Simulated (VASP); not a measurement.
# CaNbS3 (Pm-3m) in VASP: further runs

The runs below take CaNbS3 through single point, relaxation of cell and atoms, with LDA.

Everything below comes from runs of VASP 6.6.1. Logs are shortened: lines on timing, memory, paths and dates and some standing lists are left out, and cuts for length are marked.

### Step 1. The cell of the first run

Symmetry: Pm-3m, No. 221, cubic system. Conventional cell: a = 4.741 Å, b = 4.741 Å, c = 4.741 Å, α = 90.00°, β = 90.00°, γ = 90.00°. Ca (site symmetry m-3m) has 12 S at 3.35 Å and 8 Nb at 4.11 Å within 4.4 Å. Nb (site symmetry m-3m) has 6 S at 2.37 Å within 3.1 Å. Within 3.1 Å of S (site symmetry 4/mmm) lie 2 Nb at 2.37 Å.

### Step 2. Single point, LDA

INCAR

```
PREC = Accurate
ENCUT = 520
EDIFF = 1E-6
ISMEAR = -1
SIGMA = 0.02
LREAL = False
LASPH = True
NELM = 60
ALGO = Normal
ISIF = 2
LWAVE = False
LCHARG = False
NBANDS = 28
```

KPOINTS

```
Automatic mesh
0
Gamma
  4 4 4
```

POSCAR

```
CaNbS3
1.0
    4.7405845987      0.0000000000      0.0000000000
    0.0000000000      4.7405845987      0.0000000000
    0.0000000000      0.0000000000      4.7405845987
Ca Nb S
1 1 3
Direct
    0.0000000000      0.0000000000      0.0000000000
    0.5000000000      0.5000000000      0.5000000000
    0.5000000000      0.5000000000      0.0000000000
    0.5000000000      0.0000000000      0.5000000000
    0.0000000000      0.5000000000      0.5000000000
```

Potentials or basis: VASP PAW LDA potentials, release 64 (Ca_sv, Nb_sv, S).

Started as:

```bash
cat potpaw_LDA.64/Ca_sv/POTCAR potpaw_LDA.64/Nb_sv/POTCAR potpaw_LDA.64/S/POTCAR > POTCAR
mpirun -np 1 vasp_std > vasp.out
```

OUTCAR:

```text
PREC = Accurate
   ENCUT = 520
   EDIFF = 1E-6
   ISMEAR = -1
   LREAL = False
   LASPH = True
   NELM = 60
   ISIF = 2

 ion  position               nearest neighbor table
   1  0.000  0.000  0.000-
   2  0.500  0.500  0.500-   3 2.37   4 2.37   5 2.37   3 2.37   4 2.37   5 2.37
   3  0.500  0.500  0.000-   2 2.37   2 2.37
   4  0.500  0.000  0.500-   2 2.37   2 2.37
   5  0.000  0.500  0.500-   2 2.37   2 2.37

  LATTYP: Found a simple cubic cell.
 ALAT       =     4.7405845987

  Lattice vectors:

 A1 = (   4.7405845987,   0.0000000000,   0.0000000000)
 A2 = (   0.0000000000,   4.7405845987,   0.0000000000)
 A3 = (   0.0000000000,   0.0000000000,   4.7405845987)

Analysis of symmetry for initial positions (statically):
=====================================================================
 Subroutine PRICEL returns:
 Original cell was already a primitive cell.

 Routine SETGRP: Setting up the symmetry group for a
 simple cubic supercell.

 Subroutine GETGRP returns: Found 48 space group operations
 (whereof 48 operations were pure point group operations)
 out of a pool of 48 trial point group operations.

The static configuration has the point symmetry O_h .

Analysis of symmetry for dynamics (positions and initial velocities):
=====================================================================
 Subroutine PRICEL returns:
 Original cell was already a primitive cell.

 Routine SETGRP: Setting up the symmetry group for a
 simple cubic supercell.

 Subroutine GETGRP returns: Found 48 space group operations
 (whereof 48 operations were pure point group operations)
 out of a pool of 48 trial point group operations.

The dynamic configuration has the point symmetry O_h .

 Subroutine INISYM returns: Found 48 space group operations
 (whereof 48 operations are pure point group operations),
 and found     1 'primitive' translations

----------------------------------------------------------------------------------------

                                     Primitive cell

  volume of cell :     106.5358

  direct lattice vectors                    reciprocal lattice vectors
     4.740584599  0.000000000  0.000000000     0.210944448  0.000000000  0.000000000
     0.000000000  4.740584599  0.000000000     0.000000000  0.210944448  0.000000000
     0.000000000  0.000000000  4.740584599     0.000000000  0.000000000  0.210944448

  length of vectors
     4.740584599  4.740584599  4.740584599     0.210944448  0.210944448  0.210944448

  position of ions in fractional coordinates (direct lattice)
     0.000000000  0.000000000  0.000000000
     0.500000000  0.500000000  0.500000000
     0.500000000  0.500000000  0.000000000
     0.500000000  0.000000000  0.500000000
     0.000000000  0.500000000  0.500000000

  ion indices of the primitive-cell ions
   primitive index   ion index
                 1           1
                 2           2
                 3           3
                 4           4
                 5           5

----------------------------------------------------------------------------------------

 KPOINTS: Automatic mesh

Automatic generation of k-mesh.
 Grid dimensions read from file:
 generate k-points for:    4    4    4

 Generating k-lattice:

  Cartesian coordinates                     Fractional coordinates (reciprocal lattice)
     0.052736112  0.000000000  0.000000000     0.250000000  0.000000000  0.000000000
     0.000000000  0.052736112  0.000000000     0.000000000  0.250000000  0.000000000
     0.000000000  0.000000000  0.052736112     0.000000000  0.000000000  0.250000000

  Length of vectors
     0.052736112  0.052736112  0.052736112

  Shift w.r.t. Gamma in fractional coordinates (k-lattice)
     0.000000000  0.000000000  0.000000000

 Subroutine IBZKPT returns following result:
 ===========================================

 Found     10 irreducible k-points:

 Following reciprocal coordinates:
            Coordinates               Weight
  0.000000  0.000000  0.000000      1.000000
  0.250000  0.000000  0.000000      6.000000
  0.500000  0.000000  0.000000      3.000000
  0.250000  0.250000  0.000000     12.000000
  0.500000  0.250000  0.000000     12.000000
  0.500000  0.500000  0.000000      3.000000
  0.250000  0.250000  0.250000      8.000000
  0.500000  0.250000  0.250000     12.000000
  0.500000  0.500000  0.250000      6.000000
  0.500000  0.500000  0.500000      1.000000
   k-points           NKPTS =     10   k-points in BZ     NKDIM =     10   number of bands    NBANDS=     28
   number of dos      NEDOS =    301   number of ions     NIONS =      5
   total plane-waves  NPLWV =  46656
   dimension x,y,z NGX =    36 NGY =   36 NGZ =   36
   dimension x,y,z NGXF=    72 NGYF=   72 NGZF=   72
   ions per type =               1   1   3
   NGX,Y,Z   is equivalent  to a cutoff of  12.62, 12.62, 12.62 a.u.
   NGXF,Y,Z  is equivalent  to a cutoff of  25.25, 25.25, 25.25 a.u.
 SYSTEM =  unknown system
   PREC   = accura    normal or accurate (medium, high low for compatibility)
   ISTART =      0    job   : 0-new  1-cont  2-samecut
   ICHARG =      2    charge: 1-file 2-atom 10-const
   ISPIN  =      1    spin polarized calculation?
   LNONCOLLINEAR =      F non collinear calculations
   LSORBIT =      F    spin-orbit coupling
   LASPH  =      T    aspherical Exc in radial PAW
   ENCUT  =  520.0 eV  38.22 Ry    6.18 a.u.   8.81  8.81  8.81*2*pi/ulx,y,z
   NELM   =     60;   NELMIN=  2; NELMDL= -5     # of ELM steps
   EDIFF  = 0.1E-05   stopping-criterion for ELM
   LREAL  =      F    real-space projection
   EDIFFG = 0.1E-04   stopping-criterion for IOM
   NSW    =      0    number of steps for IOM
   IBRION =     -1    ionic relax: 0-MD 1-quasi-New 2-CG
   NFREE  =      0    steps in history (QN), initial steepest desc. (CG)
   ISIF   =      2    stress and relaxation
   ISYM   =      2    0-nonsym 1-usesym 2-fastsym
   POTIM  = 0.5000    time-step for ionic-motion
   TEBEG  =    0.0;   TEEND  =   0.0 temperature during run
   PSTRESS=    0.0 pullay stress
   NELECT =      41.0000    total number of electrons
   NUPDOWN=      -1.0000    fix difference up-down
   EMIN   =  10.00;   EMAX   =-10.00  energy-range for DOS
   EFERMI =   0.00;   METHOD = LEGACY
   ISMEAR =    -1;   SIGMA  =   0.02  broadening in eV -4-tet -1-fermi 0-gaus
   EFERMI_NEDOS =   21; number of points for ismear=-14 and -15
   IALGO  =     38    algorithm
   IMIX   =      4    mixing-type and parameters
     AMIX     =   0.40;   BMIX     =  1.00
     AMIX_MAG =   1.60;   BMIX_MAG =  1.00
  volume/ion in A,a.u.               =      21.31       143.79
  Fermi-wavevector in a.u.,A,eV,Ry     =   1.190796  2.250279 19.293011  1.417996
  Thomas-Fermi vector in A             =   2.326873
   LORBIT       =      0    0 simple, 1 ext, 2 COOP (PROOUT), +10 PAW based schemes
   GGA     = CA    functional components
   LHFCALC =     F    Hartree Fock is set to
   AEXX    =    0.0000 exact exchange contribution
   IVDW    =     0    specifies the selected vdW correction
   LEPSILON=     F    determine dielectric tensor
   LRPA    =     F    only Hartree local field effects (RPA)
 non-spin polarized calculation
  energy-cutoff  :      520.00
  volume of cell :      106.54
 maximum number of plane-waves:      2897
 NGX is ok and might be reduce to    36
   NGX = 17   NGY = 17   NGZ = 17

 number of electron      41.0000011 magnetization

 Free energy of the ion-electron system (eV)
  ---------------------------------------------------
  ext. energy  EPLUGINS =         0.00000000
  ---------------------------------------------------
  free energy    TOTEN  =       -33.35412882 eV

  energy without entropy =      -33.33993536  energy(sigma->0) =      -33.34703209

 E-fermi :   6.3486     XC(G=0): -10.1671

 val. band max:        6.2981621618   @ k =   0.2500   0.2500   0.0000
 cond. band min:       6.3486032129   @ k =   0.2500   0.2500   0.2500
 fundamental gap:      0.0504410511
 Fermi energy:         6.3485931555

 k-point     1 :       0.0000    0.0000    0.0000
  band No.  band energies     occupation
      1     -49.6154      2.00000
      2     -35.9530      2.00000
      3     -25.9322      2.00000
      4     -25.9322      2.00000
      5     -25.9322      2.00000
      6     -17.1927      2.00000
[... 20 lines left out ...]
     27       8.0494      0.00000
     28       8.0494      0.00000

 k-point     2 :       0.2500    0.0000    0.0000
  band No.  band energies     occupation
      1     -49.6152      2.00000
      2     -35.9528      2.00000
      3     -25.9422      2.00000
      4     -25.9319      2.00000
      5     -25.9319      2.00000
      6     -17.1990      2.00000
[... 20 lines left out ...]
     27       8.4562      0.00000
     28       8.5647      0.00000

 k-point     3 :       0.5000    0.0000    0.0000
  band No.  band energies     occupation
      1     -49.6150      2.00000
      2     -35.9527      2.00000
      3     -25.9521      2.00000
      4     -25.9317      2.00000
      5     -25.9317      2.00000
      6     -17.2053      2.00000
[... 20 lines left out ...]
     27       8.9087      0.00000
     28       9.1459      0.00000

 k-point     4 :       0.2500    0.2500    0.0000
  band No.  band energies     occupation
      1     -49.6150      2.00000
      2     -35.9527      2.00000
      3     -25.9419      2.00000
      4     -25.9419      2.00000
      5     -25.9317      2.00000
      6     -17.1985      2.00000
[... 144 lines left out ...]
     27       9.1682      0.00000
     28       9.2098      0.00000

 k-point     9 :       0.5000    0.5000    0.2500
  band No.  band energies     occupation
      1     -49.6145      2.00000
      2     -35.9522      2.00000
      3     -25.9513      2.00000
      4     -25.9513      2.00000
      5     -25.9411      2.00000
      6     -17.2015      2.00000
[... 20 lines left out ...]
     27       9.0152      0.00000
     28       9.2049      0.00000

 k-point    10 :       0.5000    0.5000    0.5000
  band No.  band energies     occupation
      1     -49.6143      2.00000
      2     -35.9521      2.00000
      3     -25.9510      2.00000
      4     -25.9510      2.00000
      5     -25.9510      2.00000
      6     -17.2006      2.00000
[... 20 lines left out ...]
     27       8.4097      0.00000
     28       8.9727      0.00000

------------------------ aborting loop because EDIFF is reached ----------------------------------------

  FORCE on cell =-STRESS in cart. coord.  units (eV):
  Direction    XX          YY          ZZ          XY          YZ          ZX
  --------------------------------------------------------------------------------------
  -------------------------------------------------------------------------------------
  Total       -0.0570081     -0.0570081     -0.0570081     -0.0000000      0.0000000      0.0000000
  in kB       -0.8573373     -0.8573373     -0.8573373     -0.0000000      0.0000000      0.0000000
  external PRESSURE =      -0.8573373 kB  Pullay stress =       0.0000000 kB

 VOLUME and BASIS-vectors are now :
 -----------------------------------------------------------------------------
  energy-cutoff  :      520.00
  volume of cell :      106.54
      direct lattice vectors                 reciprocal lattice vectors
     4.740584599  0.000000000  0.000000000     0.210944448  0.000000000  0.000000000
     0.000000000  4.740584599  0.000000000     0.000000000  0.210944448  0.000000000
     0.000000000  0.000000000  4.740584599     0.000000000  0.000000000  0.210944448

 POSITION                                       TOTAL-FORCE (eV/Angst)
 -----------------------------------------------------------------------------------
      0.00000      0.00000      0.00000         0.000000      0.000000      0.000000
      2.37029      2.37029      2.37029         0.000000      0.000000      0.000000
      2.37029      2.37029      0.00000         0.000000      0.000000      0.000000
      2.37029      0.00000      2.37029         0.000000      0.000000      0.000000
      0.00000      2.37029      2.37029         0.000000      0.000000      0.000000
 -----------------------------------------------------------------------------------
    total drift:                                0.000000      0.000000      0.000000

  FREE ENERGIE OF THE ION-ELECTRON SYSTEM (eV)
  ---------------------------------------------------
  free  energy   TOTEN  =       -33.3541288151 eV

  energy  without entropy=      -33.3399353602  energy(sigma->0) =      -33.34703209
```

It took 26 s on 1 thread of AMD EPYC 7R13 (Zen 3), shared host; peak memory 0.15 GiB.

Results:

```
Free energy : -33.3541 eV
Pressure    : -0.1 GPa
```

Levels at points of the mesh, in eV from the Fermi level:
```tsv
k point	band 17	band 18	band 19	band 20	band 21	band 22	band 23	band 24
(0.00, 0.00, 0.00)	-2.47	-1.76	-1.76	-1.76	-1.55	-1.55	-1.55	0.51
(0.50, 0.00, 0.00)	-4.18	-3.34	-1.89	-1.89	-1.61	0.94	1.26	1.26
(0.50, 0.50, 0.00)	-3.47	-3.47	-3.36	-1.09	1.10	1.12	1.12	1.72
(0.50, 0.50, 0.50)	-5.80	-0.94	-0.94	-0.94	0.84	1.57	1.57	1.57
```

(Part 1 of 2 ends here.)
